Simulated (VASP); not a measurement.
Method: HSE06 screened hybrid, VASP's PBE PAW potentials (set 64) (plane waves; VASP).

A VASP calculation is set up with these files.

File POSCAR:
```
Ga32As33
1
   11.5222104216     0.0000000000     0.0000000000
    0.0000000000    11.5222104216     0.0000000000
    0.0000000000     0.0000000000    11.5222104216
Ga As
32 33
Direct
  0.4993919843   0.9971006413   0.9972087935
  0.7530514715   0.2505924563   0.9972632276
  0.7530267666   0.9971214059   0.2507616979
  0.9982274007   0.9982954010   0.9983001391
  0.2469167920   0.2469173125   0.0004094293
  0.5030529021   0.5028417484   0.0004653052
  0.7516757702   0.7516674974   0.9984001823
  0.2469803084   0.9995677678   0.2472362170
  0.5125620848   0.2370387566   0.2379234352
  0.7499084501   0.5027534748   0.2473279505
  0.5028130210   0.9995377330   0.5029672830
  0.7499068305   0.2469774525   0.5033324292
  0.7514258883   0.9984555286   0.7515732830
  0.9967410625   0.4992878952   0.9971989663
  0.2507184157   0.7529492982   0.9969902004
  0.0000933099   0.2469982926   0.2472450906
  0.2367732523   0.5128750136   0.2371651606
  0.5031918490   0.7500226327   0.2471194113
  0.9971764346   0.9972841089   0.4996047514
  0.2379734871   0.2374791106   0.5127202596
  0.5127458671   0.5127944162   0.5132575305
  0.7532473160   0.7528968991   0.4994850945
  0.2504905103   0.9971623735   0.7531313598
  0.5029954579   0.2471771564   0.7504879706
  0.7529268793   0.4993822427   0.7532224784
  0.9965348095   0.7529764369   0.2508545787
  0.0000178183   0.5027941283   0.5032397368
  0.2467766457   0.7500794362   0.5033833910
  0.9971315144   0.2505803181   0.7530559472
  0.2469379578   0.5027834666   0.7505709921
  0.4993681516   0.7529485978   0.7535110068
  0.9982459502   0.7517308517   0.7517984970
  0.6334778474   0.1165558834   0.1166676244
  0.8749944689   0.3749517760   0.1265025630
  0.8749582866   0.1263621272   0.3751968595
  0.1225128881   0.1223656721   0.1229155472
  0.3749163353   0.3749448382   0.1266488942
  0.6274591932   0.6271690078   0.1229091740
  0.8748746915   0.8750699043   0.1242972700
  0.3748592674   0.1258342754   0.3750946725
  0.6236334878   0.3749903620   0.3751963988
  0.8749683936   0.6235055215   0.3752079250
  0.6269167912   0.1226079540   0.6273740439
  0.8749438689   0.3749640892   0.6240468252
  0.8749117029   0.1243023730   0.8749979663
  0.1160217258   0.6339181922   0.1162600124
  0.3750639784   0.8748690327   0.1262162253
  0.1262964609   0.3749457823   0.3752045901
  0.3749797866   0.6238390504   0.3751998067
  0.6240030215   0.8748906804   0.3751389784
  0.1167725245   0.1168799616   0.6334856245
  0.3749661017   0.3750820998   0.6242209212
  0.6338325078   0.6338507808   0.6339633673
  0.8750344519   0.8751478580   0.6257816177
  0.3749582079   0.1262534282   0.8752502683
  0.6239150296   0.3750166721   0.8753316996
  0.8749591327   0.6258030445   0.8750705548
  0.1259576804   0.8748665100   0.3751711140
  0.1225681738   0.6271688905   0.6277458468
  0.3749586460   0.8748693434   0.6241122739
  0.1260475438   0.3748764755   0.8753500066
  0.3750983721   0.6235585380   0.8752937409
  0.6257304642   0.8750885431   0.8751699388
  0.1242403638   0.8750217259   0.8750980148
  0.3750872440   0.3761377545   0.3746748374
```

### INCAR
```
SYSTEM = Ga32As33
PREC = Normal
ENCUT = 400
EDIFF = 1E-5
NELM = 50
ALGO = Normal
LREAL = Auto
LASPH = .TRUE.
ISMEAR = 0
SIGMA = 0.05
GGA = PE
LMAXMIX = 4
LWAVE = .FALSE.
LCHARG = .FALSE.
NELMIN = 4
ISYM = 0
NELECT = 260.0
HFSCREEN = 0.2
AEXX = 0.25
LHFCALC = .TRUE.
PRECFOCK = Fast
ISIF = 0
```

File KPOINTS:
```
K-points
0
gamma
1 1 1
```

POTCAR, in this order: Ga As (PBE.64 set). Program: vasp_gam. Read from the step before: WAVECAR.

The run wrote:

OUTCAR:
```
 ion  position               nearest neighbor table
   1  0.499  0.997  0.997-  63 2.46  33 2.49  55 2.50  47 2.50
   2  0.753  0.251  0.997-  45 2.46  33 2.49  56 2.50  34 2.50
   3  0.753  0.997  0.251-  39 2.46  33 2.49  35 2.50  50 2.50
   4  0.998  0.998  0.998-  64 2.48  39 2.48  45 2.48  36 2.48
   5  0.247  0.247  0.000-  36 2.47  55 2.49  61 2.49  37 2.54
   6  0.503  0.503  0.000-  38 2.47  56 2.49  62 2.49  37 2.54
   7  0.752  0.752  0.998-  57 2.48  39 2.48  63 2.48  38 2.48
   8  0.247  1.000  0.247-  36 2.47  58 2.49  47 2.49  40 2.54
   9  0.513  0.237  0.238-  33 2.41  40 2.58  41 2.58  37 2.59  65 2.75
  10  0.750  0.503  0.247-  38 2.47  42 2.49  34 2.49  41 2.54
  11  0.503  1.000  0.503-  43 2.47  50 2.49  60 2.49  40 2.54
  12  0.750  0.247  0.503-  43 2.47  44 2.49  35 2.49  41 2.54
  13  0.751  0.998  0.752-  63 2.48  54 2.48  45 2.48  43 2.48
  14  0.997  0.499  0.997-  57 2.46  46 2.49  34 2.50  61 2.50
  15  0.251  0.753  0.997-  64 2.46  46 2.49  62 2.50  47 2.50
  16  0.000  0.247  0.247-  36 2.47  35 2.49  34 2.49  48 2.54
  17  0.237  0.513  0.237-  46 2.41  48 2.58  37 2.58  49 2.59  65 2.74
  18  0.503  0.750  0.247-  38 2.47  50 2.49  47 2.49  49 2.54
  19  0.997  0.997  0.500-  54 2.46  51 2.49  58 2.50  35 2.50
  20  0.238  0.237  0.513-  51 2.41  52 2.58  40 2.58  48 2.58  65 2.75
  21  0.513  0.513  0.513-  53 2.41  52 2.58  41 2.59  49 2.59  65 2.75
  22  0.753  0.753  0.499-  54 2.46  53 2.49  42 2.50  50 2.50
  23  0.250  0.997  0.753-  64 2.46  51 2.49  55 2.50  60 2.50
  24  0.503  0.247  0.750-  43 2.47  56 2.49  55 2.49  52 2.54
...
```

File OSZICAR:
```
       N       E                     dE             d eps       ncg     rms          rms(c)
DAV:   1    -0.316317498628E+03   -0.31632E+03   -0.22242E+01   326   0.126E+01    0.136E+01
DAV:   2    -0.316429879242E+03   -0.11238E+00   -0.54783E-01   361   0.120E+00    0.891E+00
DAV:   3    -0.316374447680E+03    0.55432E-01   -0.58589E-02   369   0.437E-01    0.527E+00
DAV:   4    -0.316356367541E+03    0.18080E-01   -0.23084E-02   380   0.246E-01    0.302E+00
DAV:   5    -0.316349845018E+03    0.65225E-02   -0.44005E-03   380   0.116E-01    0.172E+00
DAV:   6    -0.316347674138E+03    0.21709E-02   -0.15190E-03   356   0.690E-02    0.949E-01
DAV:   7    -0.316346940707E+03    0.73343E-03   -0.38863E-04   353   0.372E-02    0.522E-01
DAV:   8    -0.316346700477E+03    0.24023E-03   -0.12217E-04   353   0.222E-02    0.284E-01
DAV:   9    -0.316346634323E+03    0.66153E-04   -0.45688E-05   305   0.134E-02    0.152E-01
DAV:  10    -0.316346619559E+03    0.14765E-04   -0.12604E-05   185   0.767E-03    0.838E-02
DAV:  11    -0.316346619276E+03    0.28263E-06   -0.55590E-06   193   0.495E-03
   1 F= -.31634662E+03 E0= -.31634659E+03  d E =-.576274E-04
```

### OUTCAR
```
------------------------ aborting loop because EDIFF is reached ----------------------------------------
  volume of cell :     1529.70
      direct lattice vectors                 reciprocal lattice vectors
    11.522210422  0.000000000  0.000000000     0.086788903  0.000000000  0.000000000
     0.000000000 11.522210422  0.000000000     0.000000000  0.086788903  0.000000000
     0.000000000  0.000000000 11.522210422     0.000000000  0.000000000  0.086788903
  FREE ENERGIE OF THE ION-ELECTRON SYSTEM (eV)
  ---------------------------------------------------
  free  energy   TOTEN  =      -316.3466192759 eV

  energy  without entropy=     -316.3465616485  energy(sigma->0) =     -316.34659046

  exchange ACFDT corr.  =         0.00000000  see jH, gK, PRB 81, 115126
```
(Selected blocks of OUTCAR.)

The cell is charged, with a uniform compensating background. The supercell is sampled at Γ alone, which is coarse: total energies, pressure and levels can be off, energies of defects by several tenths of an eV.

The cell is a supercell with a defect, built from GaAs (zinc blende): As_i, charge +1. The added As sits at the tetrahedral site among four Ga atoms; split or other less symmetric sites can be lower in energy. The two highest electrons fill a single level at 2.82 eV, above the valence band's top at 1.93 eV. It looks like the host's conduction-band edge, so these electrons may not be bound to the defect, and the energy may not be that of a true +1 state. The cell's shape comes from a PBE relaxation. The run is not spin-polarised, so no state with unpaired spins was tried.
